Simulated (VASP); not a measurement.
Here is the system:

```xyz
2
Lattice="0.0000 2.2758 2.2758 2.2758 0.0000 2.2758 2.2758 2.2758 0.0000" Properties=species:S:1:pos:R:3 pbc="T T T"
Zr     0.0000     0.0000     0.0000
N      2.2758     2.2758     2.2758
```

These are PW91 GGA, VASP's PBE PAW potentials (set 64) (plane waves; VASP) values and carry that method's errors. Numerical set-up: 520 eV cut-off, 14×14×14 Γ-centred mesh, first-order Methfessel-Paxton smearing of 0.10 eV, potentials Zr_sv N.

Task: Give the stress tensor in GPa (positive for a compressed cell).

Result: 
```
8.24  0.00  0.00
0.00  8.24  0.00
0.00  0.00  8.24
```
The pressure is its mean diagonal, 8.24 GPa.

The compound is ZrN in the rock salt structure. This cell is one point of a volume scan, at 0.97 of the reference volume. The electron count is odd and the run is not spin-polarised, which forces a metal.
